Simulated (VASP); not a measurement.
# TiPd3 (Pm-3m) in VASP: notebook

TiPd3 is run at these levels: r2SCAN; tasks: relaxation of cell and atoms.

Program: VASP 6.6.1. These are calculated values, not measurements. Logs are shortened: lines on timing, memory, paths and dates and some standing lists are left out, and cuts for length are marked.

**1. The cell of the first run**

It takes space group Pm-3m (No. 221, cubic). The conventional cell has a = 3.893 Å, b = 3.893 Å, c = 3.893 Å, α = 90.00°, β = 90.00°, γ = 90.00°. Within 3.6 Å of Pd (site symmetry 4/mmm) lie 8 Pd at 2.75 Å and 4 Ti at 2.75 Å. Within 3.6 Å of Ti (site symmetry m-3m) lie 12 Pd at 2.75 Å.

**2. Relaxation of cell and atoms, r2SCAN**

File POSCAR:

```
TiPd3
1.0
    3.8934577371      0.0000000000      0.0000000000
    0.0000000000      3.8934577371      0.0000000000
    0.0000000000      0.0000000000      3.8934577371
Pd Ti
3 1
Direct
    0.0000000000      0.0000000000      0.0000000000
    0.0000000000      0.5000000000      0.5000000000
    0.5000000000      0.0000000000      0.5000000000
    0.5000000000      0.5000000000      0.0000000000
```

File INCAR.step1:

```
SYSTEM = TiPd3
PREC = Accurate
ENCUT = 600
ISMEAR = 0
SIGMA = 0.1
LREAL = .FALSE.
LASPH = .TRUE.
NELM = 80
GGA = PE
ALGO = Normal
EDIFF = 1E-4
LWAVE = .TRUE.
LCHARG = .FALSE.
```

File INCAR.step2:

```
SYSTEM = TiPd3
PREC = Accurate
ENCUT = 600
EDIFF = 1E-6
ISMEAR = 0
SIGMA = 0.1
LREAL = .FALSE.
LASPH = .TRUE.
NELM = 80
ALGO = Normal
ISIF = 3
LWAVE = .FALSE.
LCHARG = .FALSE.
METAGGA = R2SCAN
LMIXTAU = .TRUE.
IBRION = 2
NSW = 80
EDIFFG = -0.03
ISTART = 1
```

File KPOINTS:

```
Automatic mesh
0
G
  6 6 6
  0 0 0
```

Potentials or basis: VASP PAW PBE potentials, release 64 (Pd, Ti_sv).

The run is started by

```
$ cat potpaw_PBE.64/Pd/POTCAR potpaw_PBE.64/Ti_sv/POTCAR > POTCAR
$ cp INCAR.step1 INCAR
$ mpirun -np 1 vasp_std > vasp.out
$ cp INCAR.step2 INCAR
$ mpirun -np 1 vasp_std > vasp.out
```

OUTCAR:

```text
SYSTEM = TiPd3
   PREC = Accurate
   ENCUT = 600
   EDIFF = 1E-6
   ISMEAR = 0
   LREAL = .FALSE.
   LASPH = .TRUE.
   NELM = 80
   ISIF = 3
   METAGGA = R2SCAN
   IBRION = 2
   NSW = 80
   EDIFFG = -0.03
   ISTART = 1

 ion  position               nearest neighbor table
   1  0.000  0.000  0.000-   2 2.75   3 2.75   4 2.75   2 2.75   3 2.75   2 2.75   4 2.75   2 2.75
                             3 2.75   4 2.75   3 2.75   4 2.75
   2  0.000  0.500  0.500-   1 2.75   3 2.75   4 2.75   1 2.75   4 2.75   1 2.75   3 2.75   1 2.75
                             3 2.75   4 2.75   4 2.75   3 2.75
   3  0.500  0.000  0.500-   1 2.75   2 2.75   4 2.75   1 2.75   4 2.75   2 2.75   4 2.75   4 2.75
                             1 2.75   2 2.75   1 2.75   2 2.75
   4  0.500  0.500  0.000-   1 2.75   2 2.75   3 2.75   2 2.75   3 2.75   1 2.75   3 2.75   3 2.75
                             1 2.75   2 2.75   2 2.75   1 2.75

  LATTYP: Found a simple cubic cell.
 ALAT       =     3.8934577371

  Lattice vectors:

 A1 = (   3.8934577371,   0.0000000000,   0.0000000000)
 A2 = (   0.0000000000,   3.8934577371,   0.0000000000)
 A3 = (   0.0000000000,   0.0000000000,   3.8934577371)

Analysis of symmetry for initial positions (statically):
=====================================================================
 Subroutine PRICEL returns:
 Original cell was already a primitive cell.

 Routine SETGRP: Setting up the symmetry group for a
 simple cubic supercell.

 Subroutine GETGRP returns: Found 48 space group operations
 (whereof 16 operations were pure point group operations)
 out of a pool of 48 trial point group operations.

The static configuration has the point symmetry D_4h.
 The point group associated with its full space group is O_h .

Analysis of symmetry for dynamics (positions and initial velocities):
=====================================================================
 Subroutine PRICEL returns:
 Original cell was already a primitive cell.

 Routine SETGRP: Setting up the symmetry group for a
 simple cubic supercell.

 Subroutine GETGRP returns: Found 48 space group operations
 (whereof 16 operations were pure point group operations)
 out of a pool of 48 trial point group operations.

The dynamic configuration has the point symmetry D_4h.
 The point group associated with its full space group is O_h .

 Subroutine INISYM returns: Found 48 space group operations
 (whereof 16 operations are pure point group operations),
 and found     1 'primitive' translations

----------------------------------------------------------------------------------------

                                     Primitive cell

  volume of cell :      59.0210

  direct lattice vectors                    reciprocal lattice vectors
     3.893457737  0.000000000  0.000000000     0.256841108  0.000000000  0.000000000
     0.000000000  3.893457737  0.000000000     0.000000000  0.256841108  0.000000000
     0.000000000  0.000000000  3.893457737     0.000000000  0.000000000  0.256841108

  length of vectors
     3.893457737  3.893457737  3.893457737     0.256841108  0.256841108  0.256841108

  position of ions in fractional coordinates (direct lattice)
     0.000000000  0.000000000  0.000000000
     0.000000000  0.500000000  0.500000000
     0.500000000  0.000000000  0.500000000
     0.500000000  0.500000000  0.000000000

  ion indices of the primitive-cell ions
   primitive index   ion index
                 1           1
                 2           2
                 3           3
                 4           4

----------------------------------------------------------------------------------------

 KPOINTS: Automatic mesh

Automatic generation of k-mesh.
 Grid dimensions read from file:
 generate k-points for:    6    6    6

 Generating k-lattice:

  Cartesian coordinates                     Fractional coordinates (reciprocal lattice)
     0.042806851  0.000000000  0.000000000     0.166666667  0.000000000  0.000000000
     0.000000000  0.042806851  0.000000000     0.000000000  0.166666667  0.000000000
     0.000000000  0.000000000  0.042806851     0.000000000  0.000000000  0.166666667

  Length of vectors
     0.042806851  0.042806851  0.042806851

  Shift w.r.t. Gamma in fractional coordinates (k-lattice)
     0.000000000  0.000000000  0.000000000

 Subroutine IBZKPT returns following result:
 ===========================================

 Found     20 irreducible k-points:

 Following reciprocal coordinates:
            Coordinates               Weight
  0.000000  0.000000  0.000000      1.000000
  0.166667  0.000000  0.000000      6.000000
  0.333333  0.000000  0.000000      6.000000
  0.500000  0.000000  0.000000      3.000000
  0.166667  0.166667  0.000000     12.000000
  0.333333  0.166667  0.000000     24.000000
[... 12 lines left out ...]
  0.500000  0.500000  0.333333      6.000000
  0.500000  0.500000  0.500000      1.000000
   k-points           NKPTS =     20   k-points in BZ     NKDIM =     20   number of bands    NBANDS=     25
   number of dos      NEDOS =    301   number of ions     NIONS =      4
   total plane-waves  NPLWV =  32768
   dimension x,y,z NGX =    32 NGY =   32 NGZ =   32
   dimension x,y,z NGXF=    64 NGYF=   64 NGZF=   64
   ions per type =               3   1
   NGX,Y,Z   is equivalent  to a cutoff of  13.66, 13.66, 13.66 a.u.
   NGXF,Y,Z  is equivalent  to a cutoff of  27.33, 27.33, 27.33 a.u.
 SYSTEM =  TiPd3
   PREC   = accura    normal or accurate (medium, high low for compatibility)
   ISTART =      1    job   : 0-new  1-cont  2-samecut
   ICHARG =      0    charge: 1-file 2-atom 10-const
   ISPIN  =      1    spin polarized calculation?
   LNONCOLLINEAR =      F non collinear calculations
   LSORBIT =      F    spin-orbit coupling
   LASPH  =      T    aspherical Exc in radial PAW
   ENCUT  =  600.0 eV  44.10 Ry    6.64 a.u.   7.78  7.78  7.78*2*pi/ulx,y,z
   NELM   =     80;   NELMIN=  2; NELMDL=  0     # of ELM steps
   EDIFF  = 0.1E-05   stopping-criterion for ELM
   LREAL  =      F    real-space projection
   EDIFFG = -.3E-01   stopping-criterion for IOM
   NSW    =     80    number of steps for IOM
   IBRION =      2    ionic relax: 0-MD 1-quasi-New 2-CG
   NFREE  =      1    steps in history (QN), initial steepest desc. (CG)
   ISIF   =      3    stress and relaxation
   ISYM   =      2    0-nonsym 1-usesym 2-fastsym
   POTIM  = 0.5000    time-step for ionic-motion
   TEBEG  =    0.0;   TEEND  =   0.0 temperature during run
   PSTRESS=    0.0 pullay stress
   NELECT =      42.0000    total number of electrons
   NUPDOWN=      -1.0000    fix difference up-down
   EMIN   =  10.00;   EMAX   =-10.00  energy-range for DOS
   EFERMI =   0.00;   METHOD = LEGACY
   ISMEAR =     0;   SIGMA  =   0.10  broadening in eV -4-tet -1-fermi 0-gaus
   EFERMI_NEDOS =   21; number of points for ismear=-14 and -15
   IALGO  =     38    algorithm
   IMIX   =      4    mixing-type and parameters
     AMIX     =   0.40;   BMIX     =  1.00
     AMIX_MAG =   1.60;   BMIX_MAG =  1.00
  volume/ion in A,a.u.               =      14.76        99.57
  Fermi-wavevector in a.u.,A,eV,Ry     =   1.461580  2.761985 29.064967  2.136215
  Thomas-Fermi vector in A             =   2.577894
   LORBIT       =      0    0 simple, 1 ext, 2 COOP (PROOUT), +10 PAW based schemes
   METAGGA = R2SCAN    functional components
   LHFCALC =     F    Hartree Fock is set to
   AEXX    =    0.0000 exact exchange contribution
   IVDW    =     0    specifies the selected vdW correction
   LEPSILON=     F    determine dielectric tensor
   LRPA    =     F    only Hartree local field effects (RPA)
 conjugate gradient relaxation of ions
 non-spin polarized calculation
 Gauss-broadening in eV      SIGMA  =   0.10
  energy-cutoff  :      600.00
  volume of cell :       59.02
 maximum number of plane-waves:      1984
 NGX is ok and might be reduce to    32
   NGX = 15   NGY = 15   NGZ = 15

--------------------------------------- Ionic step        1  -------------------------------------------

 number of electron      42.0000015 magnetization

 Free energy of the ion-electron system (eV)
  ---------------------------------------------------
  ext. energy  EPLUGINS =         0.00000000
  ---------------------------------------------------
  free energy    TOTEN  =       -84.45100675 eV

  energy without entropy =      -84.44544954  energy(sigma->0) =      -84.44822814

------------------------ aborting loop because EDIFF is reached ----------------------------------------

  FORCE on cell =-STRESS in cart. coord.  units (eV):
  Direction    XX          YY          ZZ          XY          YZ          ZX
  --------------------------------------------------------------------------------------
  -------------------------------------------------------------------------------------
  Total        0.2700921      0.2700921      0.2700921      0.0000000     -0.0000000      0.0000000
  in kB        7.3318924      7.3318924      7.3318924      0.0000000     -0.0000000      0.0000000
  external PRESSURE =       7.3318924 kB  Pullay stress =       0.0000000 kB
[... 61 lines left out ...]
  energy  without entropy=      -84.4442865099  energy(sigma->0) =      -84.44717337

--------------------------------------- Ionic step        3  -------------------------------------------

 number of electron      42.0000014 magnetization

 Free energy of the ion-electron system (eV)
  ---------------------------------------------------
  ext. energy  EPLUGINS =         0.00000000
  ---------------------------------------------------
  free energy    TOTEN  =       -84.45147105 eV

  energy without entropy =      -84.44583759  energy(sigma->0) =      -84.44865432

 E-fermi :  10.7252     XC(G=0): -14.0129

 val. band max:       10.6855671348   @ k =   0.5000   0.5000   0.5000
 cond. band min:      10.7764612315   @ k =   0.5000   0.1667   0.0000
 fundamental gap:      0.0908940967
 Fermi energy:        10.7251635351

 k-point     1 :       0.0000    0.0000    0.0000
  band No.  band energies     occupation
      1     -49.9648      2.00000
      2     -25.1284      2.00000
      3     -25.1284      2.00000
      4     -25.1284      2.00000
      5       2.4925      2.00000
      6       4.3011      2.00000
[... 580 lines left out ...]
  FREE ENERGIE OF THE ION-ELECTRON SYSTEM (eV)
  ---------------------------------------------------
  free  energy   TOTEN  =       -84.4514710547 eV

  energy  without entropy=      -84.4458375942  energy(sigma->0) =      -84.44865432

 reached required accuracy - stopping structural energy minimisation
```

Wall time 7.3 min (1 thread of AMD EPYC 7R43 (Zen 3), shared host); peak memory 0.18 GiB.

Results:

```
Free energy                           : -84.4515 eV
Relaxed volume                        : 14.81 Å³/atom
Relaxed cell                          : a = 3.898 Å, b = 3.898 Å, c = 3.898 Å, α = 90.00°, β = 90.00°, γ = 90.00°
Space group after relaxing (to 0.1 Å) : Pm-3m (No. 221)
Energy gained by relaxing             : 0.1 meV/atom
Ionic steps                           : 3
Pressure after relaxing               : 0.0 GPa
Band gap on the k mesh                : zero (bands 21 and 22 overlap by 1.33 eV)
```

The path:
| step | energy change (eV) | largest force (eV/Å) | pressure (GPa) | volume (Å³) |
| --- | --- | --- | --- | --- |
| 1 | 0.0000 | 0.0000 | 0.73 | 59.02 |
| 2 | 0.0009 | 0.0000 | -1.17 | 59.60 |
| 3 | -0.0005 | 0.0000 | 0.01 | 59.23 |

Final structure:
```cif
data_structure
_symmetry_space_group_name_H-M 'P 1'
_symmetry_Int_Tables_number 1
_cell_length_a 3.8980
_cell_length_b 3.8980
_cell_length_c 3.8980
_cell_angle_alpha 90.000
_cell_angle_beta 90.000
_cell_angle_gamma 90.000
_cell_volume 59.23
loop_
_atom_site_label
_atom_site_type_symbol
_atom_site_fract_x
_atom_site_fract_y
_atom_site_fract_z
_atom_site_occupancy
Pd1 Pd 0.00000 0.00000 0.00000 1
Pd2 Pd 0.00000 0.50000 0.50000 1
Pd3 Pd 0.50000 0.00000 0.50000 1
Ti1 Ti 0.50000 0.50000 0.00000 1
```

Caveat: the PAW data sets were made with another functional, which shifts forces and pressure a little.

**3. Relaxation of cell and atoms, r2SCAN**

This run uses another cell than the first one, of 15.41 Å³/atom.

File POSCAR:

```
TiPd3
1.0
    3.9500000000      0.0000000000      0.0000000000
    0.0000000000      3.9500000000      0.0000000000
    0.0000000000      0.0000000000      3.9500000000
Pd Ti
3 1
Direct
    0.0000000000      0.0000000000      0.0000000000
    0.0000000000      0.5000000000      0.5000000000
    0.5000000000      0.0000000000      0.5000000000
    0.5000000000      0.5000000000      0.0000000000
```

File INCAR.step1:

```
ALGO = Normal ; EDIFF = 1E-4
ENCUT = 600 ; GGA = PE
ISMEAR = 0 ; LASPH = T
LCHARG = F ; LREAL = F
LWAVE = T ; NELM = 80
PREC = Accurate ; SIGMA = 0.1
```

File INCAR.step2:

```
ALGO = Normal ; EDIFF = 1E-6
EDIFFG = -0.03 ; ENCUT = 600
IBRION = 2 ; ISIF = 3
ISMEAR = 0 ; ISTART = 1
LASPH = T ; LCHARG = F
LMIXTAU = T ; LREAL = F
LWAVE = F ; METAGGA = R2SCAN
NELM = 80 ; NSW = 80
PREC = Accurate ; SIGMA = 0.1
```

File KPOINTS:

```
k-points
0
Gamma
  6 6 6
```

Potentials or basis: VASP PAW PBE potentials, release 64 (Pd, Ti_sv).

The run is started by

```
$ cat potpaw_PBE.64/Pd/POTCAR potpaw_PBE.64/Ti_sv/POTCAR > POTCAR
$ cp INCAR.step1 INCAR
$ mpirun -np 1 vasp_std > vasp.out
$ cp INCAR.step2 INCAR
$ mpirun -np 1 vasp_std > vasp.out
```

It took 7.4 min on 1 thread of AMD EPYC 7R43 (Zen 3), shared host; peak memory 0.18 GiB.

It converged, with:

* Free energy: -84.4525 eV
* Relaxed volume: 14.82 Å³/atom
* Relaxed cell: a = 3.899 Å, b = 3.899 Å, c = 3.899 Å, α = 90.00°, β = 90.00°, γ = 90.00°
* Space group after relaxing (to 0.1 Å): Pm-3m (No. 221)
* Energy gained by relaxing: 13.9 meV/atom
* Ionic steps: 3
* Pressure after relaxing: -0.1 GPa
* Band gap on the k mesh: zero (bands 21 and 22 overlap by 1.32 eV)

Step by step:
```tsv
step	energy change (eV)	largest force (eV/Å)	pressure (GPa)	volume (Å³)
1	0.0000	0.0000	-7.12	61.63
2	0.0908	0.0000	14.21	55.72
3	-0.0556	0.0000	-0.12	59.27
```

Final structure:
```
CELL_PARAMETERS angstrom
3.89898 0.00000 0.00000
0.00000 3.89898 0.00000
0.00000 0.00000 3.89898
ATOMIC_POSITIONS crystal
Pd 0.00000 0.00000 0.00000
Pd 0.00000 0.50000 0.50000
Pd 0.50000 0.00000 0.50000
Ti 0.50000 0.50000 0.00000
```

Levels at points of the mesh, in eV from the Fermi level:
```
           k point  band 18  band 19  band 20  band 21  band 22  band 23  band 24  band 25
(0.00, 0.00, 0.00)    -0.71    -0.71    -0.71     1.18     1.18     1.74     1.74     1.74
(0.50, 0.00, 0.00)    -2.57    -2.55    -1.76    -0.71    -0.14    -0.14     0.60     0.71
(0.50, 0.50, 0.00)    -3.01    -2.54    -2.32    -2.14     0.21     0.21     0.59     1.40
(0.50, 0.50, 0.50)    -1.10    -1.10    -0.04    -0.04    -0.04     0.31     0.91     0.91
```

Caveat: the PAW data sets were made with another functional, which shifts forces and pressure a little.

The gap in the log of VASP goes by the Fermi energy; the results here count the filled bands.